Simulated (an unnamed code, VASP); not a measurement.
# LaScH6: VASP beside the unnamed code

Wanted: the spread between two codes on one cell, functional and k mesh. The cell is generated by rule, not measured, and may not be a known phase. The cell is taken from a series of runs on this material, whose earlier steps may have relaxed, scaled, displaced or heated it; both programs get it as it stands.

Program: the unnamed code. Level of theory: plane waves, with VASP 6.6.1 beside it; PBEsol. Results are calculated unless marked as measured.

The structure was built from a prototype and need not be the compound's stable phase.

## Step 1: The structure

Symmetry: Pm-3, No. 200, cubic system. The conventional cell has a = 4.123 Å, b = 4.123 Å, c = 4.123 Å, α = 90.00°, β = 90.00°, γ = 90.00°. Nearest to La lie 12 H at 2.34 Å. Nearest to Sc lie 12 H at 2.27 Å. H has 2 H at 1.90 to 2.23 Å and 2 Sc at 2.27 Å and 2 La at 2.34 Å nearest. Farther neighbours are not listed.

Structure file:

```cif
data_structure
_symmetry_space_group_name_H-M 'P 1'
_symmetry_Int_Tables_number 1
_cell_length_a 4.1228
_cell_length_b 4.1228
_cell_length_c 4.1228
_cell_angle_alpha 90.000
_cell_angle_beta 90.000
_cell_angle_gamma 90.000
_cell_volume 70.08
loop_
_atom_site_label
_atom_site_type_symbol
_atom_site_fract_x
_atom_site_fract_y
_atom_site_fract_z
_atom_site_occupancy
La1 La 0.50000 0.50000 0.50000 1
Sc2 Sc 0.00000 0.00000 0.00000 1
H3 H 0.50000 0.77001 0.00000 1
H4 H 0.00000 0.50000 0.22999 1
H5 H 0.77001 0.00000 0.50000 1
H6 H 0.50000 0.22999 0.00000 1
H7 H 0.00000 0.50000 0.77001 1
H8 H 0.22999 0.00000 0.50000 1
```

## Step 2: VASP: zone-centre phonons, PBEsol

Second derivatives magnify differences that forces hide, and they need a tight electronic threshold.

Lines of VASP's logs that name or quote its potential files are left out.

The input, INCAR:

```
SYSTEM = LaScH6
PREC = Accurate
ENCUT = 500
EDIFF = 1E-08
NELM = 200
ISMEAR = 0
SIGMA = 0.01
LREAL = .FALSE.
ALGO = Normal
GGA = PS
NBANDS = 22
LASPH = .TRUE.
LORBIT = 11
LWAVE = .FALSE.
LCHARG = .FALSE.
ISIF = 2
IBRION = 8
GGA_COMPAT = .FALSE.
EFERMI = MIDGAP
LMAXMIX = 6
KPAR = 2
```

The input, POSCAR:

```
LaScH6
1.0
    4.1228311891      0.0000000000      0.0000000000
    0.0000000000      4.1228311891      0.0000000000
    0.0000000000      0.0000000000      4.1228311891
La Sc H
1 1 6
Direct
    0.5000000000      0.5000000000      0.5000000000
    0.0000000000      0.0000000000      0.0000000000
    0.5000000000      0.7700100086      0.0000000000
    0.0000000000      0.5000000000      0.2299899914
    0.7700100086      0.0000000000      0.5000000000
    0.5000000000      0.2299899914      0.0000000000
    0.0000000000      0.5000000000      0.7700100086
    0.2299899914      0.0000000000      0.5000000000
```

The input, KPOINTS:

```
Automatic mesh
0
Gamma
8 8 8
0 0 0
```

Potentials, in the order of the species: La, Sc_sv and H (PBE family, release 64).

On the command line:

```bash
mpirun -np 2 vasp_std
```

Numbers of over 12 decimals in the logs are rounded to 6 here.

What it wrote:

```text
[banner, memory and clock lines left out]
running    2 mpi-ranks, on    1 nodes
 distrk:  each k-point on    1 cores,    2 groups
 distr:  one band on    1 cores,    1 groups

 POSCAR found type information on POSCAR LaScH
 POSCAR found :  3 types and       8 ions
|                                                                             |
|               ----> ADVICE to this user running VASP <----                  |
|                                                                             |
|     You enforced a specific xc type in the INCAR file but a different       |
|     [... a line on the potential file left out ...]
|     I HOPE YOU KNOW WHAT YOU ARE DOING!                                     |
|                                                                             |

 LDA part: xc-table for (Slater+PW92), standard interpolation
 POSCAR, INCAR and KPOINTS ok, starting setup
 FFT: planning ... GRIDC
 FFT: planning ... GRID_SOFT
 FFT: planning ... GRID
 WAVECAR not read
 entering main loop
       N       E                     dE             d eps       ncg     rms          rms(c)
DAV:   1     0.264880933114E+03    0.26488E+03   -0.10676E+04  2012   0.161E+03
DAV:   2     0.289047114434E+01   -0.26199E+03   -0.24317E+03  2422   0.392E+02
DAV:   3    -0.376868953949E+02   -0.40577E+02   -0.37866E+02  3166   0.159E+02
DAV:   4    -0.399874671356E+02   -0.23006E+01   -0.22953E+01  3608   0.332E+01
DAV:   5    -0.401247675156E+02   -0.13730E+00   -0.13724E+00  3026   0.643E+00    0.111E+01
DAV:   6    -0.358913520152E+02    0.42334E+01   -0.91595E+00  3240   0.240E+01    0.431E+00
DAV:   7    -0.355325218717E+02    0.35883E+00   -0.27272E+00  3632   0.123E+01    0.199E+00
DAV:   8    -0.356985284053E+02   -0.16601E+00   -0.26384E+00  3228   0.162E+01    0.258E+00
DAV:   9    -0.355033114909E+02    0.19522E+00   -0.31527E-01  3330   0.620E+00    0.103E+00
DAV:  10    -0.354760581230E+02    0.27253E-01   -0.11525E-01  3224   0.281E+00    0.181E-01
DAV:  11    -0.354766351188E+02   -0.57700E-03   -0.63379E-03  3944   0.780E-01    0.976E-02
DAV:  12    -0.354764859905E+02    0.14913E-03   -0.43380E-04  3268   0.218E-01    0.381E-02
DAV:  13    -0.354764959747E+02   -0.99843E-05   -0.27809E-04  3532   0.116E-01    0.246E-02
DAV:  14    -0.354765049008E+02   -0.89260E-05   -0.11155E-04  3936   0.891E-02    0.183E-02
DAV:  15    -0.354765008100E+02    0.40908E-05   -0.25278E-05  3122   0.370E-02    0.883E-03
DAV:  16    -0.354764988480E+02    0.19620E-05   -0.14855E-05  3936   0.367E-02    0.157E-03
DAV:  17    -0.354764988839E+02   -0.35947E-07   -0.72788E-07  2870   0.507E-03    0.107E-03
DAV:  18    -0.354764988221E+02    0.61794E-07   -0.34252E-07  3938   0.519E-03    0.385E-04
DAV:  19    -0.354764988202E+02    0.19863E-08   -0.24419E-08  2850   0.139E-03
   1 F= -.35476499E+02 E0= -.35476499E+02  d E =-.416511E-23
 Linear response reoptimize wavefunctions to high precision
DAV:   1    -0.354764988109E+02    0.92682E-08   -0.39436E-09  2836   0.496E-04
DAV:   2    -0.354764988109E+02   -0.41837E-10   -0.48267E-10  1752   0.240E-04
 Linear response DOF=           5
 Linear response progress:
  Degree of freedom:   1/  5
       N       E                     dE             d eps       ncg     rms          rms(c)
RMM:   1    -0.295613484905E+00   -0.29561E+00   -0.76605E-01  8468   0.208E+01
RMM:   2    -0.267410547019E+00    0.28203E-01   -0.10544E-01  9095   0.203E+00    0.113E-01
RMM:   3    -0.270203378013E+00   -0.27928E-02   -0.46813E-02 12228   0.881E-01    0.844E-02
RMM:   4    -0.271430430343E+00   -0.12271E-02   -0.12262E-02 12895   0.347E-01    0.741E-02
RMM:   5    -0.272796221909E+00   -0.13658E-02   -0.50676E-03 11401   0.213E-01    0.279E-02
RMM:   6    -0.273471016818E+00   -0.67479E-03   -0.31400E-03 12837   0.129E-01    0.143E-02
RMM:   7    -0.273171750075E+00    0.29927E-03   -0.22998E-03 11553   0.109E-01    0.226E-02
RMM:   8    -0.273352009435E+00   -0.18026E-03   -0.72636E-04 13583   0.541E-02    0.185E-02
RMM:   9    -0.273821236881E+00   -0.46923E-03   -0.40481E-04 12161   0.589E-02    0.314E-03
RMM:  10    -0.273873019627E+00   -0.51783E-04   -0.19014E-04 13528   0.262E-02    0.174E-03
RMM:  11    -0.273859115226E+00    0.13904E-04   -0.80650E-05 13195   0.138E-02    0.879E-04
RMM:  12    -0.273850553459E+00    0.85618E-05   -0.30848E-05 11982   0.103E-02    0.996E-04
RMM:  13    -0.273832618447E+00    0.17935E-04   -0.12423E-05 11995   0.663E-03    0.245E-03
RMM:  14    -0.273849324667E+00   -0.16706E-04   -0.61093E-06 13356   0.409E-03    0.137E-03
[...]
RMM:  33    -0.273869492456E+00   -0.25917E-08   -0.12811E-06 12900   0.894E-04    0.975E-07
RMM:  34    -0.273869490588E+00    0.18675E-08   -0.12873E-06 12878   0.895E-04    0.160E-06
RMM:  35    -0.273869490628E+00   -0.39840E-10   -0.12846E-06 12984   0.894E-04    0.188E-06
RMM:  36    -0.273869491058E+00   -0.42947E-09   -0.12875E-06 13021   0.894E-04    0.211E-06
RMM:  37    -0.273869490282E+00    0.77569E-09   -0.12856E-06 13141   0.894E-04    0.237E-06
RMM:  38    -0.273869490653E+00   -0.37057E-09   -0.12864E-06 13141   0.894E-04    0.249E-06
RMM:  39    -0.273869490757E+00   -0.10495E-09   -0.12869E-06 13275   0.894E-04    0.261E-06
RMM:  40    -0.273869490405E+00    0.35197E-09   -0.12767E-06 13274   0.894E-04    0.261E-06
 first order change of Fermi-energy  -0.20465E-03
[...]
RMM:   4    -0.779613129965E+00    0.11857E-02   -0.25544E-03 11191   0.372E-01    0.277E-02
RMM:   5    -0.779555734448E+00    0.57396E-04   -0.39373E-04 11758   0.134E-01    0.106E-02
RMM:   6    -0.779596758499E+00   -0.41024E-04   -0.53094E-05 13000   0.411E-02    0.620E-03
RMM:   7    -0.779691644573E+00   -0.94886E-04   -0.16852E-05 12132   0.190E-02    0.135E-03
RMM:   8    -0.779678621888E+00    0.13023E-04   -0.65178E-06 12558   0.882E-03    0.542E-04
RMM:   9    -0.779682380323E+00   -0.37584E-05   -0.36314E-06 12595   0.527E-03    0.423E-04
RMM:  10    -0.779686165838E+00   -0.37855E-05   -0.20708E-06 12515   0.315E-03    0.222E-04
RMM:  11    -0.779685568992E+00    0.59685E-06   -0.12571E-06 13132   0.202E-03    0.378E-04
RMM:  12    -0.779687544175E+00   -0.19752E-05   -0.70847E-07 12100   0.170E-03    0.130E-04
RMM:  13    -0.779687919947E+00   -0.37577E-06   -0.48158E-07 13125   0.126E-03    0.123E-04
RMM:  14    -0.779687987340E+00   -0.67393E-07   -0.35047E-07 12454   0.107E-03    0.130E-04
RMM:  15    -0.779687893385E+00    0.93955E-07   -0.21829E-07 12483   0.973E-04    0.191E-04
RMM:  16    -0.779688556278E+00   -0.66289E-06   -0.13924E-07 12079   0.112E-03    0.878E-06
RMM:  17    -0.779688494877E+00    0.61401E-07   -0.97002E-08 12918   0.847E-04    0.193E-05
RMM:  18    -0.779688477741E+00    0.17136E-07   -0.78733E-08 12623   0.761E-04    0.263E-05
RMM:  19    -0.779688490643E+00   -0.12902E-07   -0.42039E-08 12792   0.735E-04    0.236E-05
RMM:  20    -0.779688551924E+00   -0.61281E-07   -0.31284E-08 12823   0.717E-04    0.567E-06
RMM:  21    -0.779688586769E+00   -0.34845E-07   -0.18080E-08 13054   0.692E-04    0.262E-06
RMM:  22    -0.779688600646E+00   -0.13877E-07   -0.10673E-08 13019   0.675E-04    0.195E-06
RMM:  23    -0.779688602511E+00   -0.18651E-08   -0.16567E-09 13074   0.661E-04    0.293E-06
 first order change of Fermi-energy   0.54580E-03
 force on displaced ion       2 direction 1 :  -1.499   0.000   0.000
 Linear response progress:
  Degree of freedom:   3/  5
       N       E                     dE             d eps       ncg     rms          rms(c)
RMM:   1    -0.170228270720E-01   -0.17023E-01   -0.10684E-02 16529   0.660E-01
RMM:   2    -0.168252199857E-01    0.19761E-03   -0.52039E-04 12423   0.220E-01    0.107E-01
RMM:   3    -0.170983561409E-01   -0.27314E-03   -0.30046E-04 13693   0.126E-01    0.585E-02
RMM:   4    -0.178393170733E-01   -0.74096E-03   -0.42384E-04 13679   0.127E-01    0.794E-03
RMM:   5    -0.178239999037E-01    0.15317E-04   -0.25058E-05 15452   0.502E-02    0.437E-03
RMM:   6    -0.178938147833E-01   -0.69815E-04   -0.11619E-05 17647   0.155E-02    0.142E-03
RMM:   7    -0.178812043144E-01    0.12610E-04   -0.14584E-06 17472   0.565E-03    0.644E-04
RMM:   8    -0.178832457930E-01   -0.20415E-05   -0.65886E-07 18534   0.236E-03    0.229E-04
RMM:   9    -0.178826043209E-01    0.64147E-06   -0.35159E-07 19013   0.983E-04    0.750E-05
RMM:  10    -0.178824915544E-01    0.11277E-06   -0.22329E-07 18676   0.534E-04    0.436E-05
RMM:  11    -0.178827858796E-01   -0.29433E-06   -0.15091E-07 18486   0.364E-04    0.185E-05
RMM:  12    -0.178827390336E-01    0.46846E-07   -0.82012E-08 18880   0.266E-04    0.103E-05
RMM:  13    -0.178827339301E-01    0.51035E-08   -0.48919E-08 18716   0.216E-04    0.348E-06
 first order change of Fermi-energy  -0.12900E-03
 force on displaced ion       3 direction 1 :  -0.257   0.000   0.000
 Linear response progress:
  Degree of freedom:   4/  5
       N       E                     dE             d eps       ncg     rms          rms(c)
RMM:   1    -0.165675598136E-01   -0.16568E-01   -0.12004E-02 10313   0.597E-01
RMM:   2    -0.154974978861E-01    0.10701E-02   -0.79300E-04  9158   0.194E-01    0.801E-02
RMM:   3    -0.157864954608E-01   -0.28900E-03   -0.32967E-04  9159   0.111E-01    0.456E-02
RMM:   4    -0.161004398947E-01   -0.31394E-03   -0.93138E-05 11460   0.556E-02    0.176E-02
RMM:   5    -0.163215913701E-01   -0.22115E-03   -0.29016E-05 12758   0.255E-02    0.419E-03
RMM:   6    -0.163527260893E-01   -0.31135E-04   -0.39696E-06 11204   0.117E-02    0.908E-04
RMM:   7    -0.163619947260E-01   -0.92686E-05   -0.12100E-06 14214   0.403E-03    0.609E-04
RMM:   8    -0.163624315556E-01   -0.43683E-06   -0.20319E-07 12252   0.256E-03    0.245E-04
RMM:   9    -0.163634877796E-01   -0.10562E-05   -0.30229E-08 13877   0.115E-03    0.175E-04
RMM:  10    -0.163635907507E-01   -0.10297E-06    0.10873E-08 13544   0.719E-04    0.687E-05
RMM:  11    -0.163634035232E-01    0.18723E-06    0.17447E-08 14054   0.397E-04    0.540E-05
RMM:  12    -0.163634468539E-01   -0.43331E-07    0.52146E-09 13345   0.347E-04    0.140E-05
RMM:  13    -0.163634142011E-01    0.32653E-07    0.91077E-09 13880   0.221E-04    0.146E-05
RMM:  14    -0.163634212064E-01   -0.70054E-08    0.80218E-09 13548   0.202E-04    0.396E-06
 first order change of Fermi-energy   0.30508E-01
 force on displaced ion       3 direction 2 :   0.000  -3.436   0.000
 Linear response progress:
  Degree of freedom:   5/  5
       N       E                     dE             d eps       ncg     rms          rms(c)
RMM:   1    -0.170975558685E-01   -0.17098E-01   -0.11336E-02 16724   0.609E-01
RMM:   2    -0.161189063869E-01    0.97865E-03   -0.12567E-03 12411   0.219E-01    0.940E-02
RMM:   3    -0.164770667174E-01   -0.35816E-03   -0.66707E-04 15811   0.109E-01    0.523E-02
RMM:   4    -0.171075248811E-01   -0.63046E-03   -0.21129E-04 15005   0.896E-02    0.710E-03
RMM:   5    -0.171731720527E-01   -0.65647E-04   -0.56643E-05 18068   0.316E-02    0.414E-03
RMM:   6    -0.171943318951E-01   -0.21160E-04   -0.10068E-05 16986   0.164E-02    0.157E-03
RMM:   7    -0.172068686211E-01   -0.12537E-04   -0.32863E-06 17423   0.868E-03    0.140E-03
RMM:   8    -0.172085490302E-01   -0.16804E-05   -0.11429E-06 19200   0.397E-03    0.608E-04
RMM:   9    -0.172104004190E-01   -0.18514E-05   -0.41011E-07 18873   0.223E-03    0.156E-04
RMM:  10    -0.172094410242E-01    0.95939E-06   -0.17479E-07 19013   0.125E-03    0.865E-05
RMM:  11    -0.172096491717E-01   -0.20815E-06   -0.81575E-08 19142   0.824E-04    0.790E-05
RMM:  12    -0.172099622547E-01   -0.31308E-06   -0.57781E-08 18263   0.674E-04    0.487E-05
RMM:  13    -0.172096185710E-01    0.34368E-06   -0.25731E-08 17927   0.527E-04    0.685E-05
RMM:  14    -0.172096278176E-01   -0.92466E-08   -0.19847E-08 19043   0.402E-04    0.831E-05
 first order change of Fermi-energy  -0.60565E-04
 force on displaced ion       3 direction 3 :   0.000  -0.003  -4.043
 Linear response finished
```

(Part 1 of 2 ends here.)

[Lines on the potential files, build, host, timing and source positions are cut from VASP's logs without a mark.]

[Logs are printed without paths, hosts, clocks, repeated set-up lines and the standing remarks that a program may print on its own settings, such as how far it seeks lower states.]

[Hosts, paths, dates, database ids (printed as entryN), source tags and the programs' standing remarks are cut or masked in the printed files.]

[VASP runs that did not converge can be left out without a line of their own.]
